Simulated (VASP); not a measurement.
Calculation: PBEsol GGA, VASP's PBE PAW potentials (set 64) (plane waves; VASP).

VASP input:

### KPOINTS
```
Automatic
0
G
 16 16 16
```

File POSCAR:
```
Ni
1
    0.0000000000     1.7254143327     1.7254143327
    1.7254143327    -0.0000000000     1.7254143327
    1.7254143327     1.7254143327     0.0000000000
Ni
1
Direct
  0.0000000000   0.0000000000   0.0000000000
```

### INCAR
```
ALGO = Normal
EDIFF = 1E-7
EDIFFG = -0.01
ENCUT = 480
GGA = PS
IBRION = 2
ISIF = 3
ISMEAR = 1
ISPIN = 2
LASPH = .TRUE.
LCHARG = .FALSE.
LMAXMIX = 4
LORBIT = 10
LREAL = .FALSE.
LWAVE = .FALSE.
MAGMOM = 0.6
NELM = 100
NSW = 40
PREC = Accurate
PSTRESS = 20
SIGMA = 0.1
SYSTEM = Ni
```

POTCAR, in this order: Ni (PBE.64 set). Program: vasp_std.

**Question.** What does the run give for the energy per atom (σ→0), cell moment, band gap (on the k-mesh)?

**Answer.** 
The energy per atom (σ→0) is -592.0 kJ/mol-atom and the cell moment is 0.58 μB. The band gap (on the k-mesh) comes out as none (metal, semimetal or under 0.01 eV). The pressure is 2.01 GPa, close to the 20 kbar set by PSTRESS.

### OSZICAR
```
...
DAV:   8    -0.613918922614E+01    0.19009E-01   -0.23395E-02  7541   0.175E+00    0.961E-01
DAV:   9    -0.613657043487E+01    0.26188E-02   -0.14816E-03  7675   0.354E-01    0.276E-01
DAV:  10    -0.613588334431E+01    0.68709E-03   -0.63230E-04  7363   0.201E-01    0.317E-02
DAV:  11    -0.613588099677E+01    0.23475E-05   -0.17164E-05  6640   0.530E-02    0.277E-02
DAV:  12    -0.613588252318E+01   -0.15264E-05   -0.20086E-06  6798   0.154E-02    0.634E-03
DAV:  13    -0.613588269956E+01   -0.17638E-06   -0.43893E-07  5375   0.770E-03    0.230E-03
DAV:  14    -0.613588265440E+01    0.45160E-07   -0.96458E-09  2726   0.170E-03
   1 F= -.60076409E+01 E0= -.60077043E+01  d E =-.600764E+01  mag=     0.5843
```

The compound is Ni in the fcc structure. It was relaxed first under an external pressure of 2 GPa. With PSTRESS set, F and E0 in the last line of OSZICAR include the pressure–volume term, which the energy per atom given above leaves out.
